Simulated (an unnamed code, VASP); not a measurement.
## Cross-check of Mo2N between VASP and the unnamed code

Aim: how closely do two programs agree when they are given the same cell, functional and k mesh? The cell is taken from a series of runs on this material, whose earlier steps may have relaxed, scaled, displaced or heated it; both programs get it as it stands.

Main program and level: unnamed code; plane waves, with VASP 6.6.1 beside it; PBE.

## Step 1: Starting point

The cell holds 3 atoms: 1 N and 2 Mo. Its edges and angles: a = 2.913 Å, b = 2.830 Å, c = 28.600 Å, α = 90.0°, β = 90.0°, γ = 121.0°. Vacuum lies along c.

Coordinates:

```
N Mo
1.0
     2.91319    0.00000    0.00000
    -1.45660    2.42586    0.00000
     0.00000    0.00000   28.60000
N Mo
1 2
Direct
  0.00000 0.00000 0.34965
  0.33933 0.67866 0.39621
  0.66067 0.32134 0.30309
```

## Step 2: VASP: zone-centre phonons, PBE

Second derivatives magnify differences that forces hide, and they need a tight electronic threshold.

Lines of VASP's logs that name or quote its potential files are left out.

File INCAR:

```
SYSTEM = Mo2N
PREC = Accurate
ENCUT = 600
EDIFF = 1E-08
NELM = 120
ISMEAR = 1
SIGMA = 0.2
LREAL = .FALSE.
ALGO = Normal
GGA = PE
NBANDS = 22
LASPH = .TRUE.
LORBIT = 11
LWAVE = .FALSE.
LCHARG = .FALSE.
ISIF = 2
IBRION = 8
GGA_COMPAT = .FALSE.
NELMDL = -8
KPAR = 2
```

File POSCAR:

```
Mo2N
1.0
    2.9131912598      0.0000000000      0.0000000000
   -1.4565956299      2.4258631126      0.0000000000
    0.0000000000      0.0000000000     28.6000000000
N Mo
1 2
Direct
    0.0000000000      0.0000000000      0.3496503497
    0.3393308761      0.6786617522      0.3962103000
    0.6606691239      0.3213382478      0.3030903994
```

File KPOINTS:

```
Automatic mesh
0
Gamma
18 18 1
0 0 0
```

The projector-augmented-wave data sets are N and Mo_sv (PBE family, release 64).

On the command line:

```bash
$ mpirun -np 2 vasp_std
```

Numbers of over 12 decimals in the logs are rounded to 6 here.

The program printed:

```text
[banner, memory and clock lines left out]
running    2 mpi-ranks, on    1 nodes
 distrk:  each k-point on    1 cores,    2 groups
 distr:  one band on    1 cores,    1 groups

 POSCAR found type information on POSCAR N Mo
 POSCAR found :  2 types and       3 ions
 LDA part: xc-table for (Slater+PW92), standard interpolation
 POSCAR, INCAR and KPOINTS ok, starting setup
 FFT: planning ... GRIDC
 FFT: planning ... GRID_SOFT
 FFT: planning ... GRID
 WAVECAR not read
 entering main loop
       N       E                     dE             d eps       ncg     rms          rms(c)
DAV:   1     0.312936565914E+03    0.31294E+03   -0.19586E+04  5300   0.133E+03
DAV:   2    -0.108138673708E+02   -0.32375E+03   -0.31239E+03  5072   0.353E+02
DAV:   3    -0.310189764808E+02   -0.20205E+02   -0.19215E+02  5108   0.781E+01
DAV:   4    -0.318263790579E+02   -0.80740E+00   -0.77605E+00  5040   0.136E+01
DAV:   5    -0.318535386016E+02   -0.27160E-01   -0.27035E-01  5152   0.206E+00
DAV:   6    -0.318543651779E+02   -0.82658E-03   -0.82603E-03  5290   0.300E-01
DAV:   7    -0.318543860322E+02   -0.20854E-04   -0.20853E-04  5222   0.377E-02
DAV:   8    -0.318543863990E+02   -0.36675E-06   -0.36651E-06  5238   0.536E-03    0.293E+01
DAV:   9    -0.285194832244E+02    0.33349E+01   -0.23116E+01  4704   0.326E+01    0.840E+00
DAV:  10    -0.281586132610E+02    0.36087E+00   -0.35878E+00  4636   0.117E+01    0.664E+00
DAV:  11    -0.280144488977E+02    0.14416E+00   -0.71880E-01  4562   0.628E+00    0.514E-01
DAV:  12    -0.280124412874E+02    0.20076E-02   -0.35177E-02  4584   0.153E+00    0.242E-01
DAV:  13    -0.280117719890E+02    0.66930E-03   -0.20361E-03  5338   0.355E-01    0.840E-02
DAV:  14    -0.280115333195E+02    0.23867E-03   -0.33992E-04  4944   0.122E-01    0.382E-02
[...]
DAV:  22    -0.280117155009E+02   -0.11831E-04   -0.65517E-07  3684   0.215E-03    0.463E-04
DAV:  23    -0.280117205608E+02   -0.50599E-05   -0.17107E-07  3780   0.143E-03    0.262E-04
DAV:  24    -0.280117236909E+02   -0.31302E-05   -0.11747E-07  3534   0.754E-04    0.109E-04
DAV:  25    -0.280117246516E+02   -0.96070E-06   -0.30855E-08  3138   0.348E-04    0.327E-05
DAV:  26    -0.280117248281E+02   -0.17648E-06   -0.33205E-09  2806   0.159E-04    0.266E-05
DAV:  27    -0.280117248805E+02   -0.52419E-07   -0.79363E-10  2650   0.931E-05    0.734E-06
DAV:  28    -0.280117248946E+02   -0.14041E-07   -0.14627E-10  2596   0.547E-05    0.485E-06
DAV:  29    -0.280117248966E+02   -0.20050E-08    0.19024E-10  2284   0.265E-05
   1 F= -.28011725E+02 E0= -.28011875E+02  d E =0.449947E-03
 Linear response reoptimize wavefunctions to high precision
DAV:   1    -0.280117248975E+02   -0.89631E-09    0.24912E-10  2314   0.138E-05
DAV:   2    -0.280117248974E+02    0.43656E-10    0.26559E-10  2164   0.607E-06
 Linear response DOF=           6
 Linear response progress:
  Degree of freedom:   1/  6
       N       E                     dE             d eps       ncg     rms          rms(c)
RMM:   1    -0.240228901831E+00   -0.24023E+00    0.51930E-02  8562   0.238E+00
RMM:   2    -0.226122054273E+00    0.14107E-01   -0.20175E-02  6299   0.604E-01    0.284E-01
RMM:   3    -0.227322132490E+00   -0.12001E-02   -0.34846E-03  6773   0.213E-01    0.152E-01
RMM:   4    -0.228889717355E+00   -0.15676E-02   -0.75543E-04  6618   0.135E-01    0.273E-02
RMM:   5    -0.228910137112E+00   -0.20420E-04   -0.67102E-05  7609   0.359E-02    0.640E-03
RMM:   6    -0.228863073058E+00    0.47064E-04   -0.63037E-06  7372   0.865E-03    0.229E-03
RMM:   7    -0.228857983505E+00    0.50896E-05   -0.64690E-07  6949   0.298E-03    0.508E-04
RMM:   8    -0.228863977400E+00   -0.59939E-05   -0.42619E-08  7863   0.103E-03    0.257E-04
RMM:   9    -0.228865902388E+00   -0.19250E-05    0.41350E-08  7350   0.339E-04    0.723E-05
RMM:  10    -0.228865037517E+00    0.86487E-06   -0.65907E-08  7640   0.127E-04    0.165E-05
RMM:  11    -0.228865095366E+00   -0.57848E-07   -0.50342E-08  7161   0.444E-05    0.478E-06
RMM:  12    -0.228865052186E+00    0.43180E-07   -0.17576E-08  7799   0.150E-05    0.217E-06
RMM:  13    -0.228865047263E+00    0.49227E-08   -0.74198E-09  6303   0.664E-06    0.601E-07
 first order change of Fermi-energy  -0.17283E-02
 force on displaced ion       1 direction 1 :  -2.231   0.000   0.000
 Linear response progress:
  Degree of freedom:   2/  6
[...]
RMM:   3    -0.226908517772E+00   -0.12542E-02   -0.34402E-03  6734   0.208E-01    0.150E-01
RMM:   4    -0.228911688401E+00   -0.20032E-02   -0.10809E-03  6099   0.159E-01    0.126E-01
RMM:   5    -0.228543293758E+00    0.36839E-03   -0.30404E-04  6185   0.937E-02    0.282E-02
RMM:   6    -0.228543028543E+00    0.26522E-06   -0.26296E-05  7250   0.303E-02    0.525E-03
RMM:   7    -0.228509394471E+00    0.33634E-04   -0.30753E-06  6854   0.691E-03    0.168E-03
RMM:   8    -0.228510244139E+00   -0.84967E-06   -0.73666E-07  7530   0.235E-03    0.533E-04
RMM:   9    -0.228511927393E+00   -0.16833E-05   -0.19808E-07  7794   0.726E-04    0.234E-04
RMM:  10    -0.228513196784E+00   -0.12694E-05    0.53968E-09  7504   0.295E-04    0.443E-05
RMM:  11    -0.228513243935E+00   -0.47151E-07    0.21812E-09  7573   0.948E-05    0.159E-05
RMM:  12    -0.228513214391E+00    0.29543E-07   -0.84863E-09  7371   0.370E-05    0.753E-06
[...]
RMM:   4    -0.539274983629E+00    0.15330E-02   -0.20269E-03 15491   0.230E-01    0.428E-02
RMM:   5    -0.539319584697E+00   -0.44601E-04   -0.52243E-04 14950   0.986E-02    0.757E-02
RMM:   6    -0.539140131715E+00    0.17945E-03   -0.19856E-04 13754   0.633E-02    0.687E-03
RMM:   7    -0.539260904032E+00   -0.12077E-03   -0.47318E-05 15145   0.264E-02    0.327E-03
RMM:   8    -0.539311776256E+00   -0.50872E-04   -0.13638E-05 15576   0.108E-02    0.173E-03
RMM:   9    -0.539359061449E+00   -0.47285E-04   -0.21138E-05 14623   0.655E-03    0.286E-04
RMM:  10    -0.539355163465E+00    0.38980E-05   -0.32926E-05 15893   0.337E-03    0.180E-04
RMM:  11    -0.539356182388E+00   -0.10189E-05   -0.29568E-05 15767   0.206E-03    0.122E-04
RMM:  12    -0.539357890923E+00   -0.17085E-05   -0.22134E-05 14728   0.146E-03    0.397E-05
RMM:  13    -0.539356916777E+00    0.97415E-06   -0.15130E-05 14786   0.914E-04    0.602E-05
RMM:  14    -0.539357334511E+00   -0.41773E-06   -0.10194E-05 16047   0.595E-04    0.666E-05
RMM:  15    -0.539356876302E+00    0.45821E-06   -0.68910E-06 14369   0.412E-04    0.104E-04
RMM:  16    -0.539357983849E+00   -0.11075E-05   -0.48138E-06 13572   0.328E-04    0.616E-05
RMM:  17    -0.539358709025E+00   -0.72518E-06   -0.32025E-06 14960   0.233E-04    0.344E-05
RMM:  18    -0.539358805596E+00   -0.96571E-07   -0.20832E-06 17351   0.140E-04    0.349E-05
RMM:  19    -0.539358847293E+00   -0.41697E-07   -0.14704E-06 16005   0.910E-05    0.361E-05
RMM:  20    -0.539358844150E+00    0.31422E-08   -0.10133E-06 14098   0.634E-05    0.390E-05
 first order change of Fermi-energy   0.51715E-03
 force on displaced ion       2 direction 1 :  -2.678   0.004   0.004
 Linear response progress:
  Degree of freedom:   5/  6
       N       E                     dE             d eps       ncg     rms          rms(c)
RMM:   1    -0.736090112443E+00   -0.73609E+00    0.37779E+00  4204   0.207E+01
RMM:   2    -0.535474196283E+00    0.20062E+00   -0.30249E-01  5825   0.388E+00    0.210E-01
RMM:   3    -0.533668386819E+00    0.18058E-02   -0.11952E-02  7876   0.631E-01    0.117E-01
RMM:   4    -0.532115609014E+00    0.15528E-02   -0.19928E-03  8518   0.236E-01    0.501E-02
RMM:   5    -0.532181440980E+00   -0.65832E-04   -0.44175E-04  7970   0.105E-01    0.852E-02
RMM:   6    -0.531932510929E+00    0.24893E-03   -0.18662E-04  7365   0.668E-02    0.660E-03
RMM:   7    -0.532043396405E+00   -0.11089E-03   -0.37580E-05  8463   0.259E-02    0.325E-03
RMM:   8    -0.532078824100E+00   -0.35428E-04    0.76213E-07  8387   0.921E-03    0.231E-03
RMM:   9    -0.532144561693E+00   -0.65738E-04   -0.43192E-06  7568   0.664E-03    0.834E-04
RMM:  10    -0.532136523752E+00    0.80379E-05   -0.65255E-06  8009   0.321E-03    0.205E-04
RMM:  11    -0.532137030006E+00   -0.50625E-06   -0.42709E-06  9227   0.178E-03    0.127E-04
RMM:  12    -0.532136817868E+00    0.21214E-06   -0.30392E-06  8195   0.106E-03    0.613E-05
RMM:  13    -0.532137005267E+00   -0.18740E-06   -0.20904E-06  8462   0.709E-04    0.402E-05
RMM:  14    -0.532137893974E+00   -0.88871E-06   -0.19069E-06  8122   0.484E-04    0.220E-05
RMM:  15    -0.532138516093E+00   -0.62212E-06   -0.11622E-06  8221   0.332E-04    0.937E-06
RMM:  16    -0.532138492395E+00    0.23698E-07   -0.75633E-07  8850   0.211E-04    0.116E-05
RMM:  17    -0.532138770814E+00   -0.27842E-06   -0.47951E-07  7912   0.157E-04    0.328E-06
RMM:  18    -0.532138677151E+00    0.93663E-07   -0.39830E-07  7832   0.103E-04    0.911E-06
RMM:  19    -0.532138820573E+00   -0.14342E-06   -0.29670E-07  7656   0.794E-05    0.239E-06
RMM:  20    -0.532138860533E+00   -0.39959E-07   -0.22025E-07  9319   0.538E-05    0.212E-06
RMM:  21    -0.532138890554E+00   -0.30021E-07   -0.15980E-07  8524   0.374E-05    0.172E-06
RMM:  22    -0.532138904433E+00   -0.13879E-07   -0.95923E-08  7870   0.280E-05    0.174E-06
RMM:  23    -0.532138910453E+00   -0.60201E-08   -0.76556E-08  7254   0.215E-05    0.178E-06
 first order change of Fermi-energy  -0.77373E-01
 force on displaced ion       2 direction 2 :  -0.000  -2.984  -0.126
 Linear response progress:
  Degree of freedom:   6/  6
       N       E                     dE             d eps       ncg     rms          rms(c)
RMM:   1    -0.102203815141E+01   -0.10220E+01    0.36014E+00  4266   0.207E+01
RMM:   2    -0.814021462765E+00    0.20802E+00   -0.33100E-01  5873   0.386E+00    0.568E-01
RMM:   3    -0.815200927248E+00   -0.11795E-02   -0.83530E-03  7675   0.533E-01    0.364E-01
RMM:   4    -0.824331181372E+00   -0.91303E-02   -0.11299E-02  7195   0.463E-01    0.571E-01
RMM:   5    -0.814457371862E+00    0.98738E-02   -0.45120E-03  6376   0.330E-01    0.340E-02
RMM:   6    -0.814461662846E+00   -0.42910E-05   -0.40439E-04  7989   0.809E-02    0.964E-03
RMM:   7    -0.814477028386E+00   -0.15366E-04   -0.56701E-05  8000   0.275E-02    0.487E-03
RMM:   8    -0.814494623948E+00   -0.17596E-04   -0.25847E-06  8539   0.113E-02    0.254E-03
RMM:   9    -0.814503118534E+00   -0.84946E-05   -0.20164E-06  8230   0.592E-03    0.106E-03
RMM:  10    -0.814500122648E+00    0.29959E-05   -0.61191E-06  8026   0.292E-03    0.289E-04
RMM:  11    -0.814498393265E+00    0.17294E-05   -0.89364E-06  8144   0.148E-03    0.149E-04
RMM:  12    -0.814498310287E+00    0.82978E-07   -0.32617E-06  8077   0.946E-04    0.679E-05
RMM:  13    -0.814498438309E+00   -0.12802E-06   -0.18162E-06  8359   0.594E-04    0.446E-05
RMM:  14    -0.814498893489E+00   -0.45518E-06   -0.16837E-06  7657   0.422E-04    0.271E-05
RMM:  15    -0.814499051129E+00   -0.15764E-06   -0.98350E-07  8556   0.301E-04    0.159E-05
RMM:  16    -0.814499104786E+00   -0.53657E-07   -0.58812E-07  7971   0.196E-04    0.880E-06
RMM:  17    -0.814499169958E+00   -0.65172E-07   -0.41948E-07  8250   0.136E-04    0.518E-06
RMM:  18    -0.814499239704E+00   -0.69746E-07   -0.33532E-07  8023   0.101E-04    0.410E-06
RMM:  19    -0.814499282832E+00   -0.43128E-07   -0.17842E-07  7859   0.780E-05    0.206E-06
RMM:  20    -0.814499329327E+00   -0.46495E-07   -0.15496E-07  8104   0.536E-05    0.119E-06
RMM:  21    -0.814499344434E+00   -0.15108E-07   -0.99420E-08  7461   0.345E-05    0.133E-06
RMM:  22    -0.814499359489E+00   -0.15055E-07   -0.77423E-08  7463   0.267E-05    0.102E-06
RMM:  23    -0.814499367320E+00   -0.78312E-08   -0.60923E-08  7110   0.209E-05    0.861E-07
 first order change of Fermi-energy  -0.25851E+00
 force on displaced ion       2 direction 3 :   0.000  -0.103 -11.283
 Linear response finished
```

Parts of OUTCAR (step 2):

```text
ion  position               nearest neighbor table
   1  0.000  0.000  0.350-   2 2.12   3 2.12   2 2.12   3 2.12   3 2.12   2 2.12
   2  0.339  0.679  0.396-   1 2.12   1 2.12   1 2.12   3 3.09   3 3.16   3 3.16
   3  0.661  0.321  0.303-   1 2.12   1 2.12   1 2.12   2 3.09   2 3.16   2 3.16

  LATTYP: Found a base centered orthorhombic cell.
 ALAT       =     2.9131912598
 B/A-ratio  =     1.6654334688
 C/A-ratio  =     9.8174124008

 Subroutine GETGRP returns: Found  4 space group operations
 (whereof  2 operations were pure point group operations)

The static configuration has the point symmetry C_1h.
 The point group associated with its full space group is C_2h.

 Found     91 irreducible k-points:

   k-points           NKPTS =     91   k-points in BZ     NKDIM =     91   number of bands    NBANDS=     22

   dimension x,y,z NGX =    24 NGY =   24 NGZ =  240
   dimension x,y,z NGXF=    48 NGYF=   48 NGZF=  480

   ENCUT  =  600.0 eV  44.10 Ry    6.64 a.u.   5.82  5.65 57.12*2*pi/ulx,y,z

   NELECT =      33.0000    total number of electrons

 k-points in reciprocal lattice and weights: Automatic mesh
   0.00000000  0.00000000  0.00000000       0.003
   0.05555556  0.00000000  0.00000000       0.012
   0.11111111  0.00000000  0.00000000       0.012
   0.16666667  0.00000000  0.00000000       0.012
   0.22222222  0.00000000  0.00000000       0.012
   0.27777778  0.00000000  0.00000000       0.012
   0.33333333  0.00000000  0.00000000       0.012
   0.38888889  0.00000000  0.00000000       0.012
   0.44444444  0.00000000  0.00000000       0.012
[...]
0.11111111  0.44444444  0.00000000       0.006
   0.00000000  0.50000000  0.00000000       0.003

 average (electrostatic) potential at core
       1 -72.5464       2 -83.9921       3 -83.9921

  Total       -1.5314822     -0.4238369      0.0555909      0.0000000     -0.0009511      0.0000000
  in kB      -12.1400707     -3.3597584      0.4406696      0.0000000     -0.0075393      0.0000000
  external PRESSURE =      -5.0197198 kB  Pullay stress =       0.0000000 kB

  energy-cutoff  :      600.00
  volume of cell :      202.12
      direct lattice vectors                 reciprocal lattice vectors
     2.913191260  0.000000000  0.000000000     0.343266168  0.206112207  0.000000000
    -1.456595630  2.425863113  0.000000000     0.000000000  0.412224414  0.000000000
     0.000000000  0.000000000 28.600000000     0.000000000  0.000000000  0.034965035

 POSITION                                       TOTAL-FORCE (eV/Angst)
 -----------------------------------------------------------------------------------
      0.00000      0.00000     10.00000         0.000000      0.000000      0.000000
      0.00000      1.64634     11.33161        -0.000000     -0.000142      0.044067
      1.45660      0.77952      8.66839         0.000000      0.000142     -0.044067
 -----------------------------------------------------------------------------------
    total drift:                                0.000000     -0.000006      0.000028

 Eigenvectors and eigenvalues of the dynamical matrix
 ----------------------------------------------------

   1 f  =   18.358631 THz   115.350681 2PiTHz  612.378015 cm-1    75.925163 meV
             X         Y         Z           dx          dy          dz
      0.000000  0.000000 10.000000     0.000000    0.054461    0.963852
      0.000000  1.646341 11.331615     0.000000   -0.010621   -0.184115
      1.456596  0.779523  8.668385    -0.000000   -0.010621   -0.184115

   2 f  =    6.465636 THz    40.624786 2PiTHz  215.670388 cm-1    26.739708 meV
             X         Y         Z           dx          dy          dz
      0.000000  0.000000 10.000000     0.965203    0.000000   -0.000000
      0.000000  1.646341 11.331615    -0.184911   -0.000000   -0.000000
      1.456596  0.779523  8.668385    -0.184911   -0.000000    0.000000

   3 f  =    5.886207 THz    36.984128 2PiTHz  196.342723 cm-1    24.343384 meV
             X         Y         Z           dx          dy          dz
      0.000000  0.000000 10.000000    -0.000000   -0.000000   -0.000000
      0.000000  1.646341 11.331615     0.000000    0.021099   -0.706792
      1.456596  0.779523  8.668385    -0.000000   -0.021099    0.706792

   4 f  =    5.110270 THz    32.108770 2PiTHz  170.460243 cm-1    21.134367 meV
             X         Y         Z           dx          dy          dz
      0.000000  0.000000 10.000000     0.000000   -0.965135    0.054467
      0.000000  1.646341 11.331615    -0.000000    0.180725   -0.010597
      1.456596  0.779523  8.668385     0.000000    0.180725   -0.010597

   5 f  =    3.660692 THz    23.000805 2PiTHz  122.107535 cm-1    15.139398 meV
             X         Y         Z           dx          dy          dz
      0.000000  0.000000 10.000000     0.000000   -0.000000   -0.000000
      0.000000  1.646341 11.331615    -0.000000    0.706792    0.021099
      1.456596  0.779523  8.668385     0.000000   -0.706792   -0.021099

   6 f  =    3.284406 THz    20.636530 2PiTHz  109.555985 cm-1    13.583205 meV
             X         Y         Z           dx          dy          dz
      0.000000  0.000000 10.000000     0.000000    0.000000   -0.000000
      0.000000  1.646341 11.331615     0.707107    0.000000   -0.000000
      1.456596  0.779523  8.668385    -0.707107   -0.000000   -0.000000

   7 f/i=    0.000027 THz     0.000168 2PiTHz    0.000893 cm-1     0.000111 meV
             X         Y         Z           dx          dy          dz
      0.000000  0.000000 10.000000     0.000000   -0.013970    0.260405
      0.000000  1.646341 11.331615     0.000000   -0.036574    0.681659
      1.456596  0.779523  8.668385     0.000000   -0.036574    0.681659

   8 f/i=    0.004856 THz     0.030514 2PiTHz    0.161993 cm-1     0.020085 meV
             X         Y         Z           dx          dy          dz
      0.000000  0.000000 10.000000     0.261503    0.000000   -0.000000
      0.000000  1.646341 11.331615     0.682501    0.000000   -0.000000
      1.456596  0.779523  8.668385     0.682501    0.000000   -0.000000

   9 f/i=    0.025897 THz     0.162715 2PiTHz    0.863829 cm-1     0.107101 meV
             X         Y         Z           dx          dy          dz
      0.000000  0.000000 10.000000     0.000000   -0.255643   -0.014529
      0.000000  1.646341 11.331615     0.000000   -0.682560   -0.036467
      1.456596  0.779523  8.668385     0.000000   -0.682560   -0.036467

 ELASTIC MODULI CONTR FROM IONIC RELAXATION (kBar)
 Direction    XX          YY          ZZ          XY          YZ          ZX
 --------------------------------------------------------------------------------
 XX        -325.0978   -288.1174   -333.1949      0.0000     47.0216     -0.0000
 YY        -288.1174   -453.4859   -382.3849      0.0000    -52.3179     -0.0000
 ZZ        -333.1949   -382.3849   -379.7739      0.0000      6.8801     -0.0000
 XY           0.0000      0.0000      0.0000    -93.9252      0.0000     86.4781
 YZ          47.0216    -52.3179      6.8801      0.0000    -51.3866     -0.0000
 ZX          -0.0000     -0.0000     -0.0000     86.4781     -0.0000    -79.6215
 --------------------------------------------------------------------------------
```

This run has no spin polarisation, so a moment on Mo, if there is one, isn't seen. Its electron count is odd, so without a moment it is a metal by construction. Energies printed during the response cycles are not total energies of the cell.

[end of part 1 of 2]

[Lines on the potential files, build, host, timing and source positions are cut from VASP's logs without a mark.]

[Logs are printed without paths, hosts, clocks, repeated set-up lines and the standing remarks that a program may print on its own settings, such as how far it seeks lower states.]

[Hosts, paths, dates, database ids (printed as entryN), source tags and the programs' standing remarks are cut or masked in the printed files.]

[VASP runs that did not converge can be left out without a line of their own.]
